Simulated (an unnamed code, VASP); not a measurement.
**Hf2TeWCSO2 (2H-WSTe under Hf2CO2 MXene, AB) in two plane-wave programs**

Wanted: the spread between two codes on one cell, functional and k mesh. The cell is taken from a series of runs on this material, whose earlier steps may have relaxed, scaled, displaced or heated it; both programs get it as it stands.

Calculated with the unnamed code; plane waves, with VASP 6.6.1 beside it; PBE with D3(BJ).

### 1. The structure

The cell holds 8 atoms: 1 Te, 1 W, 1 S, 2 O, 2 Hf and 1 C. Cell: a = 3.281 Å, b = 3.281 Å, c = 28.778 Å, α = 90.0°, β = 90.0°, γ = 120.0°. Vacuum lies along c.

Coordinates:

```xyz
8
Lattice="3.2814 0.0000 0.0000 -1.6407 2.8418 0.0000 0.0000 0.0000 28.7778" Properties=species:S:1:pos:R:3
Te    0.0000    1.8945    9.0000
W     3.2814    0.0000   10.9391
S     0.0000    1.8945   12.4392
O     1.6407    0.9473   15.1842
O     3.2814    0.0000   19.7778
Hf    3.2814    0.0000   16.1048
Hf    1.6407    0.9473   18.8495
C     0.0000    1.8945   17.4772
```

### 2. VASP: single point, PBE with D3(BJ)

A single point takes one fixed geometry, so differences don't come from the geometry; what else differs is listed under the comparison.

Lines of VASP's logs that name or quote its potential files are left out.

Contents of INCAR:

```
SYSTEM = Hf2TeWCSO2
PREC = Accurate
ENCUT = 520
EDIFF = 1E-06
NELM = 120
ISMEAR = -1
SIGMA = 0.02585
LREAL = .FALSE.
ALGO = Normal
GGA = PE
IVDW = 12
NBANDS = 35
LASPH = .TRUE.
LORBIT = 11
LWAVE = .FALSE.
LCHARG = .FALSE.
ISIF = 2
LDIPOL = .TRUE.
IDIPOL = 3
DIPOL = 0.5 0.5 0.525
LVHAR = .TRUE.
GGA_COMPAT = .FALSE.
EFERMI = MIDGAP
NELMDL = -8
KPAR = 2
```

Contents of POSCAR:

```
Hf2TeWCSO2
1.0
    3.2814212578      0.0000000000      0.0000000000
   -1.6407106289      2.8417941698      0.0000000000
    0.0000000000      0.0000000000     28.7778452404
Te W S O Hf C
1 1 1 2 2 1
Direct
    0.3333333333      0.6666666667      0.3127405796
    1.0000000000      0.0000000000      0.3801219153
    0.3333333333      0.6666666667      0.4322489609
    0.6666666666      0.3333333334      0.5276346112
    1.0000000000      0.0000000000      0.6872594204
    1.0000000000      0.0000000000      0.5596252961
    0.6666666666      0.3333333334      0.6550009306
    0.3333333333      0.6666666667      0.6073143770
```

Contents of KPOINTS:

```
Automatic mesh
0
Gamma
18 18 1
0 0 0
```

PAW data sets: Te, W, S, O, Hf_pv and C (PBE family, release 64).

On the command line:

```bash
mpirun -np 2 vasp_std
```

Numbers of over 12 decimals in the logs are rounded to 6 here.

What it wrote:

```text
[banner, memory and clock lines left out]
running    2 mpi-ranks, on    1 nodes
 distrk:  each k-point on    1 cores,    2 groups
 distr:  one band on    1 cores,    1 groups

 POSCAR found type information on POSCAR TeW S O HfC
 POSCAR found :  6 types and       8 ions
 LDA part: xc-table for (Slater+PW92), standard interpolation
 POSCAR, INCAR and KPOINTS ok, starting setup
 FFT: planning ... GRIDC
 FFT: planning ... GRID_SOFT
 FFT: planning ... GRID
 WAVECAR not read
 entering main loop
       N       E                     dE             d eps       ncg     rms          rms(c)
DAV:   1     0.369480545130E+03    0.36948E+03   -0.25909E+04  2918   0.130E+03
DAV:   2    -0.417456320657E+02   -0.41123E+03   -0.40248E+03  3371   0.313E+02
DAV:   3    -0.813387590333E+02   -0.39593E+02   -0.39079E+02  3185   0.906E+01
DAV:   4    -0.826512631724E+02   -0.13125E+01   -0.13055E+01  3540   0.171E+01
DAV:   5    -0.826936445843E+02   -0.42381E-01   -0.42349E-01  3652   0.283E+00
DAV:   6    -0.826947850908E+02   -0.11405E-02   -0.11401E-02  3676   0.433E-01
DAV:   7    -0.826948184491E+02   -0.33358E-04   -0.33353E-04  3708   0.695E-02
DAV:   8    -0.826948193237E+02   -0.87459E-06   -0.87456E-06  3340   0.113E-02    0.815E+01
DAV:   9    -0.887387619725E+02   -0.60439E+01   -0.11948E+02  3647   0.409E+01    0.448E+01
DAV:  10    -0.802017891590E+03   -0.71328E+03   -0.95931E+03  4405   0.164E+02    0.330E+02
DAV:  11    -0.788261196431E+03    0.13757E+02   -0.65167E+02  3779   0.987E+01    0.152E+02
DAV:  12    -0.322735142692E+03    0.46553E+03   -0.12779E+03  3843   0.798E+01    0.880E+01
DAV:  13    -0.980949182595E+02    0.22464E+03   -0.36964E+02  3444   0.403E+01    0.105E+02
DAV:  14    -0.100739047266E+03   -0.26441E+01   -0.21150E+02  3276   0.310E+01    0.555E+01
[...]
DAV:  97    -0.719319409015E+02    0.30307E-04   -0.23347E-05  3549   0.413E-02    0.555E-02
DAV:  98    -0.719319260547E+02    0.14847E-04   -0.19069E-05  3177   0.296E-02    0.521E-02
DAV:  99    -0.719319024944E+02    0.23560E-04   -0.29937E-05  3920   0.557E-02    0.499E-02
DAV: 100    -0.719319018579E+02    0.63649E-06   -0.11381E-05  2918   0.138E-02    0.527E-02
DAV: 101    -0.719318903250E+02    0.11533E-04   -0.24620E-05  3662   0.507E-02    0.543E-02
DAV: 102    -0.719318920849E+02   -0.17599E-05   -0.40129E-05  3475   0.536E-02    0.568E-02
DAV: 103    -0.719318930598E+02   -0.97487E-06   -0.17234E-05  2784   0.164E-02    0.603E-02
DAV: 104    -0.719318931737E+02   -0.11392E-06   -0.66329E-06  3145   0.257E-02
   1 F= -.74268626E+02 E0= -.74268626E+02  d E =-.388455E-10
```

OUTCAR, selected parts (step 2):

```text
ion  position               nearest neighbor table
   1  0.333  0.667  0.313-   2 2.71   2 2.71   2 2.71
   2  0.000  0.000  0.380-   3 2.42   3 2.42   3 2.42   1 2.71   1 2.71   1 2.71
   3  0.333  0.667  0.432-   2 2.42   2 2.42   2 2.42
   4  0.667  0.333  0.528-   6 2.11   6 2.11   6 2.11
   5  0.000  0.000  0.687-   7 2.11   7 2.11   7 2.11
   6  0.000  0.000  0.560-   4 2.11   4 2.11   4 2.11   8 2.34   8 2.34   8 2.34   7 3.34   7 3.34
                             7 3.34
   7  0.667  0.333  0.655-   5 2.11   5 2.11   5 2.11   8 2.34   8 2.34   8 2.34   6 3.34   6 3.34
                             6 3.34
   8  0.333  0.667  0.607-   7 2.34   7 2.34   7 2.34   6 2.34   6 2.34   6 2.34

  LATTYP: Found a hexagonal cell.
 ALAT       =     3.2814212578
 C/A-ratio  =     8.7699332026

 Subroutine GETGRP returns: Found  6 space group operations
 (whereof  6 operations were pure point group operations)

The static configuration has the point symmetry C_3v.

 Found     37 irreducible k-points:

   k-points           NKPTS =     37   k-points in BZ     NKDIM =     37   number of bands    NBANDS=     35

   dimension x,y,z NGX =    24 NGY =   24 NGZ =  216
   dimension x,y,z NGXF=    48 NGYF=   48 NGZF=  432

   ENCUT  =  520.0 eV  38.22 Ry    6.18 a.u.   6.10  6.10 53.51*2*pi/ulx,y,z

   NELECT =      54.0000    total number of electrons

 k-points in reciprocal lattice and weights: Automatic mesh
   0.00000000  0.00000000  0.00000000       0.003
   0.05555556 -0.00000000  0.00000000       0.019
   0.11111111 -0.00000000  0.00000000       0.019
   0.16666667  0.00000000  0.00000000       0.019
   0.22222222 -0.00000000  0.00000000       0.019
   0.27777778  0.00000000  0.00000000       0.019
   0.33333333 -0.00000000  0.00000000       0.019
   0.38888889  0.00000000  0.00000000       0.019
   0.44444444 -0.00000000  0.00000000       0.019
[...]
0.33333333  0.27777778  0.00000000       0.037
   0.33333333  0.33333333  0.00000000       0.006

 dipolmoment           0.000000      0.000000      0.070172 electrons x Angstroem

 average (electrostatic) potential at core
       1 -94.4431       2 -45.6312       3 -91.4920       4 -75.2868       5 -75.2312
       6 -42.0168       7 -42.0023       8 -52.7583

 E-fermi :   0.7364

 k-point     1 :       0.0000    0.0000    0.0000
  band No.  band energies     occupation
    ...
     23      -0.7011      2.00000
     24      -0.7011      2.00000
     25       0.1046      2.00000
     26       0.2069      2.00000
     27       0.2069      2.00000
     28       2.4715      0.00000
     29       2.4715      0.00000
     30       2.8466      0.00000
     31       2.8834      0.00000
     32       2.8834      0.00000
    ...

 k-point     2 :       0.0556   -0.0000    0.0000
  band No.  band energies     occupation
    ...
     23      -0.8045      2.00000
     24      -0.7499      2.00000
     25      -0.0990      2.00000
     26       0.0852      2.00000
     27       0.1030      2.00000
     28       2.4875      0.00000
     29       2.6251      0.00000
     30       2.8200      0.00000
     31       2.8909      0.00000
     32       2.9207      0.00000
    ...

 k-point     3 :       0.1111   -0.0000    0.0000
  band No.  band energies     occupation
    ...
     23      -0.9632      2.00000
     24      -0.8610      2.00000
     25      -0.7054      2.00000
     26      -0.1897      2.00000
     27      -0.0096      2.00000
     28       2.3048      0.00000
     29       2.6836      0.00000
     30       2.9551      0.00000
     31       2.9886      0.00000
     32       3.0169      0.00000
    ...

 Edisp (eV)   -2.33673

  Total      -1.11613    -1.11613    -0.84887     0.00000     0.00000     0.00000
  in kB      -6.66368    -6.66368    -5.06801     0.00000     0.00000     0.00000
  external pressure =       -6.13 kB  Pullay stress =        0.00 kB

  energy-cutoff  :      520.00
  volume of cell :      268.36
      direct lattice vectors                 reciprocal lattice vectors
     3.281421258  0.000000000  0.000000000     0.304745999  0.175945185  0.000000000
    -1.640710629  2.841794170  0.000000000     0.000000000  0.351890369  0.000000000
     0.000000000  0.000000000 28.777845240     0.000000000  0.000000000  0.034748953

 POSITION                                       TOTAL-FORCE (eV/Angst)
 -----------------------------------------------------------------------------------
     -0.00000      1.89453      9.00000        -0.000000     -0.000000      0.067275
      0.00000      0.00000     10.93909         0.000000     -0.000000     -0.010026
     -0.00000      1.89453     12.43919        -0.000000     -0.000000     -0.057879
      1.64071      0.94726     15.18419        -0.000000      0.000000      0.174486
      0.00000      0.00000     19.77785         0.000000     -0.000000     -0.171112
      0.00000      0.00000     16.10481         0.000000     -0.000000     -0.086233
      1.64071      0.94726     18.84952        -0.000000     -0.000000      0.081076
     -0.00000      1.89453     17.47720         0.000000     -0.000000      0.002413
 -----------------------------------------------------------------------------------
    total drift:                                0.000001     -0.000000     -0.004660

  FREE ENERGIE OF THE ION-ELECTRON SYSTEM (eV)
  ---------------------------------------------------
  free  energy   TOTEN  =       -74.2686262673 eV

  energy  without entropy=      -74.2686262672  energy(sigma->0) =      -74.26862627

 vacuum level on the upper side and lower side of the slab         5.663         4.297

 total charge
# of ion       s       p       d       tot
------------------------------------------
    1        1.386   2.021   0.081   3.487
    2        0.536   0.621   4.217   5.374
    3        1.356   2.352   0.000   3.707
    4        1.569   3.485   0.000   5.054
    5        1.567   3.483   0.000   5.050
    6        0.314   6.628   1.541   8.483
    7        0.313   6.626   1.537   8.476
    8        0.859   1.555   0.000   2.414
--------------------------------------------------
tot          7.899  26.770   7.376  42.045

[... 3 further parts left out ...]
```

(Part 1 of 2 ends here.)

[Lines on the potential files, build, host, timing and source positions are cut from VASP's logs without a mark.]

[Logs are printed without paths, hosts, clocks, repeated set-up lines and the standing remarks that a program may print on its own settings, such as how far it seeks lower states.]

[Hosts, paths, dates, database ids (printed as entryN), source tags and the programs' standing remarks are cut or masked in the printed files.]

[VASP runs that did not converge can be left out without a line of their own.]
